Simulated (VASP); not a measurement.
# CaH20Cl2O10 in VASP: a series of runs, part 2 of 2

VASP 6.6.1. Earlier steps stand in the parts before.

## Step 3: Single point, PBE+D3(BJ)

Input file INCAR:

```
PREC     = Accurate       # precision mode
ENCUT    = 520            # plane-wave cutoff, eV
EDIFF    = 1E-6           # SCF threshold, eV
ISMEAR   = -1             # smearing method
SIGMA    = 0.02           # smearing width, eV
LREAL    = Auto         
LASPH    = True           # aspherical terms in the spheres
NELM     = 100            # most SCF steps
ALGO     = Fast           # electronic algorithm
ISIF     = 2              # what is computed and relaxed
LWAVE    = False          # write WAVECAR
LCHARG   = True           # write CHGCAR
GGA      = PE             # functional
IVDW     = 12             # dispersion correction
LELF     = True           # ELF
LVHAR    = True         
NBANDS   = 74             # bands
```

Input file KPOINTS:

```
Automatic mesh
0
Gamma
  1 1 1
```

Input file POSCAR:

```
CaH20Cl2O10
1.0
    7.3839930000      0.0000000000      0.0000000000
    0.0000000000      7.3839930000      0.0000000000
    0.0000000000      0.0000000000      7.3839930000
O H Ca Cl
10 20 1 2
Direct
    0.5501088639      0.1343717417      0.9167668496
    0.4421997691      1.0371488705      0.2906286612
    0.0565547665      0.8932023635      0.8106589483
    0.6693668317      0.7971567687     -0.1043202506
    0.7426605090      0.1874595493      0.4140036427
    0.2119314035      0.3524922085      0.2723323275
   -0.0102112773      0.6634350818      0.4813384845
    0.1813652857      0.5116202033     -0.0852655196
    0.9621894279      0.9276688101      0.1889492582
    0.6902904702      0.4332479730      0.6463169724
    0.6032643855      0.2585186633      0.9148166852
    0.4967502001      0.1271669678      0.8018832087
    0.4801196317      1.0304180949      0.1657368852
    0.4169424321      0.9139499455      0.3315143988
    0.1816090562      0.8868643294      0.7819211096
    0.0637189120      0.9133540620      0.9402365360
    0.6548760271      0.9275198392     -0.0744041875
    0.5745400896      0.7758945600     -0.1980093968
    0.6356994109      0.1144638138      0.3833427253
    0.7560408034      0.2463572216      0.2921454557
    0.0946913140      0.3043339830      0.2349677200
    0.2868095893      0.2437299169      0.2708561614
    0.0402763112      0.5750140879      0.3982668998
    0.0985239287      0.7255965709      0.5314197887
    0.2981042913      0.5624599048     -0.1210456185
    0.1958696331      0.4658319692      0.0474404567
    0.9819890133      0.8205993695      0.2794964730
    0.8966286940      1.0156970626      0.2616064235
    0.5931208223      0.5074761041      0.5920103120
    0.7105098827      0.3447863507      0.5487681259
    0.9070024850      0.5992015431      0.7996621882
    0.3785214856      0.7426334234      0.5865254748
    0.8071919895      0.3980773005      0.0797806823
```

Potentials or basis: VASP PAW PBE potentials, release 64 (O, H, Ca_sv, Cl).

Command:

```sh
$ cat potpaw_PBE.64/O/POTCAR potpaw_PBE.64/H/POTCAR potpaw_PBE.64/Ca_sv/POTCAR potpaw_PBE.64/Cl/POTCAR > POTCAR
$ mpirun -np 1 vasp_gam > vasp.out
```

OUTCAR:

```text
PREC = Accurate
   ENCUT = 520
   EDIFF = 1E-6
   ISMEAR = -1
   LREAL = Auto
   LASPH = True
   NELM = 100
   ISIF = 2
   GGA = PE
   IVDW = 12
 IVDW          = 12

 ion  position               nearest neighbor table
   1  0.550  0.134  0.917-  12 0.94  11 1.00
   2  0.442  0.037  0.291-  13 0.97  14 0.98
   3  0.057  0.893  0.811-  15 0.95  16 0.97  31 2.44
   4  0.669  0.797  0.896-  17 0.99  18 1.00  31 2.39
   5  0.743  0.187  0.414-  19 0.98  20 1.00
   6  0.212  0.352  0.272-  22 0.98  21 0.98
   7  0.990  0.663  0.481-  23 0.97  24 1.00  31 2.47
   8  0.181  0.512  0.915-  25 0.98  26 1.04  31 2.29
   9  0.962  0.928  0.189-  28 0.97  27 1.05
  10  0.690  0.433  0.646-  30 0.98  29 0.99  31 2.31
  11  0.603  0.259  0.915-   1 1.00
  12  0.497  0.127  0.802-   1 0.94
  13  0.480  0.030  0.166-   2 0.97
  14  0.417  0.914  0.332-   2 0.98
  15  0.182  0.887  0.782-   3 0.95
  16  0.064  0.913  0.940-   3 0.97
[... 12 lines left out ...]
  29  0.593  0.507  0.592-  10 0.99
  30  0.711  0.345  0.549-  10 0.98
[... 230 lines left out ...]
 cond. band min:       1.6169997917   @ k =   0.0000   0.0000   0.0000
 fundamental gap:      4.5988267865
 Fermi energy:        -2.4399394191

 k-point     1 :       0.0000    0.0000    0.0000
  band No.  band energies     occupation
      1     -40.6958      2.00000
      2     -22.6208      2.00000
      3     -22.5258      2.00000
      4     -22.4310      2.00000
      5     -22.3416      2.00000
      6     -22.2278      2.00000
[... 56 lines left out ...]
     63       5.4579      0.00000
     64       5.5496      0.00000
 [bands above 64 left out]

------------------------ aborting loop because EDIFF is reached ----------------------------------------

 Edisp (eV)   -1.50470

 E8    (eV) :    -0.3929

  FORCE on cell =-STRESS in cart. coord.  units (eV):
  Direction    XX          YY          ZZ          XY          YZ          ZX
  --------------------------------------------------------------------------------------
  -------------------------------------------------------------------------------------
  Total       5.25520     1.13627     0.38711     1.49977     2.84308    -1.23007
  in kB      20.91347     4.52185     1.54053     5.96846    11.31425    -4.89514
  external pressure =        8.99 kB  Pullay stress =        0.00 kB

 VOLUME and BASIS-vectors are now :
 -----------------------------------------------------------------------------
  energy-cutoff  :      520.00
  volume of cell :      402.60
      direct lattice vectors                 reciprocal lattice vectors
     7.383993000  0.000000000  0.000000000     0.135428081  0.000000000  0.000000000
     0.000000000  7.383993000  0.000000000     0.000000000  0.135428081  0.000000000
     0.000000000  0.000000000  7.383993000     0.000000000  0.000000000  0.135428081

 POSITION                                       TOTAL-FORCE (eV/Angst)
 -----------------------------------------------------------------------------------
      4.06200      0.99220      6.76940         0.583177      0.794515      1.495051
      3.26520      0.27431      2.14600        -0.169131      0.274944      0.206134
      0.41760      6.59540      5.98590        -1.037566     -0.042180      0.264437
      4.94260      5.88620      6.61369        -0.311373     -0.415321     -0.425644
      5.48380      1.38420      3.05700         0.617715     -0.108563     -0.885037
      1.56490      2.60280      2.01090        -0.512287      0.459352     -0.453370
[... 25 lines left out ...]
      2.79500      5.48360      4.33090         0.241717      0.014237      0.172569
      5.96030      2.93940      0.58910         0.176752      0.106667      0.176251
 -----------------------------------------------------------------------------------
    total drift:                                0.003807      0.000994     -0.012368

  FREE ENERGIE OF THE ION-ELECTRON SYSTEM (eV)
  ---------------------------------------------------
  free  energy   TOTEN  =      -160.2683532087 eV

  energy  without entropy=     -160.2683532087  energy(sigma->0) =     -160.26835321
```

OSZICAR:

```text
N       E                     dE             d eps       ncg     rms          rms(c)
DAV:   1     0.974813653666E+03    0.97481E+03   -0.57083E+04   156   0.131E+03
DAV:   2    -0.673191755390E+02   -0.10421E+04   -0.10015E+04   182   0.332E+02
DAV:   3    -0.171058208189E+03   -0.10374E+03   -0.10310E+03   176   0.110E+02
[... 12 lines left out ...]
RMM:  16    -0.158763634805E+03   -0.20879E-04   -0.18437E-04   280   0.315E-02    0.605E-03
RMM:  17    -0.158763643880E+03   -0.90745E-05   -0.84992E-05   265   0.212E-02    0.192E-03
RMM:  18    -0.158763648204E+03   -0.43237E-05   -0.37243E-05   246   0.140E-02    0.184E-03
RMM:  19    -0.158763650350E+03   -0.21464E-05   -0.17691E-05   241   0.987E-03    0.923E-04
RMM:  20    -0.158763651299E+03   -0.94930E-06   -0.78929E-06   223   0.706E-03
   1 F= -.16026835E+03 E0= -.16026835E+03  d E =-.192187E-11
```

It took 42 s on 1 thread of AMD EPYC 9R45 (Zen 5), shared host; peak memory 0.37 GiB.

What came out:

| Quantity | Value |
| --- | --- |
| Free energy | -160.2684 eV |
| Pressure | 0.9 GPa |
| Largest force | 2.413 eV/Å |
| Band gap on the k mesh | 4.60 eV, direct |
| Dispersion energy per atom | -0.046 eV |

Forces on the atoms (eV/Å):
```
O    0.583  0.795  1.495
O   -0.169  0.275  0.206
O   -1.038 -0.042  0.264
O   -0.311 -0.415 -0.426
O    0.618 -0.109 -0.885
O   -0.512  0.459 -0.453
O   -0.022  0.473  0.279
O    0.617 -0.542  1.816
O    0.783 -2.047  1.009
O   -0.902  1.116  0.403
H    0.262 -0.555  0.459
H   -1.045 -0.367 -1.885
H    0.085  0.005 -0.845
H   -0.123 -0.201  0.350
H    1.620 -0.171 -1.031
H   -0.757  0.402  0.993
H    0.262 -0.104 -0.204
H    0.128  0.187  0.243
H   -0.752 -0.441  0.426
H    0.330  0.445  0.392
H   -0.384 -0.014  0.003
H    0.531 -0.389  0.248
H    0.217 -0.541 -0.046
H    0.250 -0.155 -0.435
H   -0.079 -0.033 -0.108
H    0.038  0.343 -1.538
H   -0.562  1.855 -1.304
H   -0.141  0.204  0.294
H    0.017  0.191  0.390
H    0.442 -1.158 -0.541
Ca  -0.401  0.415  0.083
Cl   0.242  0.014  0.173
Cl   0.177  0.107  0.176
```

Stress tensor (GPa, compression positive):
```
 2.09  0.60 -0.49
 0.60  0.45  1.13
-0.49  1.13  0.15
```

Levels at points of the mesh, in eV from the valence-band top:
```tsv
k point	band 48	band 49	band 50	band 51	band 52	band 53	band 54	band 55	band 56	band 57
(0.00, 0.00, 0.00)	-0.48	-0.36	-0.26	-0.20	0.00	4.60	6.96	6.99	7.15	7.26
```

## Step 4: Single point, PBE+D3(BJ)

Input file INCAR:

```
PREC     = Accurate       # precision mode
ENCUT    = 520            # plane-wave cutoff, eV
EDIFF    = 1E-7           # SCF threshold, eV
ISMEAR   = -1             # smearing method
SIGMA    = 0.02           # smearing width, eV
LREAL    = Auto         
LASPH    = T              # aspherical terms in the spheres
NELM     = 100            # most SCF steps
ALGO     = Normal         # electronic algorithm
ISIF     = 2              # what is computed and relaxed
LWAVE    = F              # write WAVECAR
LCHARG   = F              # write CHGCAR
GGA      = PE             # functional
IVDW     = 12             # dispersion correction
NBANDS   = 74             # bands
```

Input file KPOINTS:

```
regular mesh
0
Gamma
  1 1 1
```

Input file POSCAR:

```
CaH20Cl2O10
1.0
    7.3839930000      0.0000000000      0.0000000000
    0.0000000000      7.3839930000      0.0000000000
    0.0000000000      0.0000000000      7.3839930000
O H Ca Cl
10 20 1 2
Direct
    0.5716825571      0.1334914592      0.9316910241
    0.4363628189      1.0453287266      0.2720208429
    0.0466414310      0.8982132025      0.8350224601
    0.6715336810      0.7682835019     -0.1216550449
    0.7545646373      0.1654254006      0.4202604201
    0.1952060355      0.3457343473      0.2268149496
    0.0256771641      0.6263277877      0.4684592740
    0.1966144876      0.5032642907     -0.0908180709
    0.9689743747      0.9390176833      0.2120668316
    0.6878256791      0.4342501408      0.6566365922
    0.6603608644      0.2293203691      0.9807295321
    0.5606451685      0.1963571742      0.8150874466
    0.4468584951      1.0267750796      0.1416848580
    0.4024109990      0.9242831081      0.3201519828
    0.1644638612      0.9347923271      0.7983485358
    0.0260292771      0.9268697844      0.9632999381
    0.6880423641      0.8968589217     -0.0925244647
    0.5745671752      0.7698815532     -0.2060944532
    0.6333971335      0.1132585039      0.3697592888
    0.7812168836      0.2438247165      0.3093177364
    0.0861999734      0.2831801168      0.1979958540
    0.2741876922      0.2546183346      0.2782776203
    0.0123781266      0.5268558624      0.3809862767
    0.1572049161      0.6288602928      0.4880963457
    0.3146129743      0.5570563244     -0.1355635088
    0.2172266415      0.4519776766      0.0297941778
    0.9887062461      0.8379070782      0.2993096012
    0.8677554272      1.0118373623      0.2618772797
    0.5949355586      0.5055259397      0.5995942846
    0.6942720558      0.3347917583      0.5606993398
    0.9197868958      0.6106452159      0.7978474519
    0.3744992716      0.7574898839      0.5838981700
    0.8082889569      0.4138682147      0.0753115557
```

Command:

```sh
$ cat potpaw_PBE.64/O/POTCAR potpaw_PBE.64/H/POTCAR potpaw_PBE.64/Ca_sv/POTCAR potpaw_PBE.64/Cl/POTCAR > POTCAR
$ mpirun -np 1 vasp_gam > vasp.out
```

Run time: 32 s. Hardware: 1 thread of AMD EPYC 9R45 (Zen 5), shared host; peak memory 0.37 GiB.

It converged, with:

```
Free energy                : -160.5300 eV
Pressure                   : 0.6 GPa
Largest force              : 2.393 eV/Å
Band gap on the k mesh     : 4.77 eV, direct
Dispersion energy per atom : -0.046 eV
```

Forces in eV/Å, atoms in the order of the input:
```
O    0.794  0.878 -0.299
O   -0.171 -0.656  0.317
O   -1.371 -0.325  0.260
O    1.158  0.335  1.206
O   -1.376  0.293 -1.936
O    0.553  1.008  0.449
O   -0.786 -0.485 -0.210
O    1.409  1.046 -1.410
O    0.000 -0.376 -0.112
O   -0.008 -1.158 -0.807
H   -0.509 -0.810  0.352
H   -0.463 -0.489 -0.187
H    0.235  0.423 -0.464
H    0.083  0.501  0.374
H    1.156  0.241 -0.320
H    0.194  0.290  0.462
H   -0.250  0.356  0.079
H   -1.551 -0.018 -1.334
H    0.712  0.199  0.759
H    0.043 -0.104  0.956
H   -1.132 -0.651 -0.369
H    0.561 -0.608  0.059
H   -0.136  0.123  0.076
H    0.586  0.424  0.135
H   -1.439 -0.595  0.445
H    0.206 -0.405  0.637
H   -0.178  0.477 -0.309
H    0.564 -0.463  0.244
H   -0.882  1.141 -0.014
H    0.789 -0.044  0.642
Ca   0.477 -0.344 -0.616
Cl   0.504 -0.056  0.116
Cl   0.226 -0.147  0.817
```

Stress tensor (GPa, compression positive):
```
 1.89 -0.27  0.73
-0.27  0.02  0.31
 0.73  0.31  0.00
```

Levels at points of the mesh, in eV from the valence-band top:
| k point | band 50 | band 51 | band 52 | band 53 | band 54 | band 55 |
| --- | --- | --- | --- | --- | --- | --- |
| (0.00, 0.00, 0.00) | -0.10 | -0.09 | 0.00 | 4.77 | 7.11 | 7.23 |
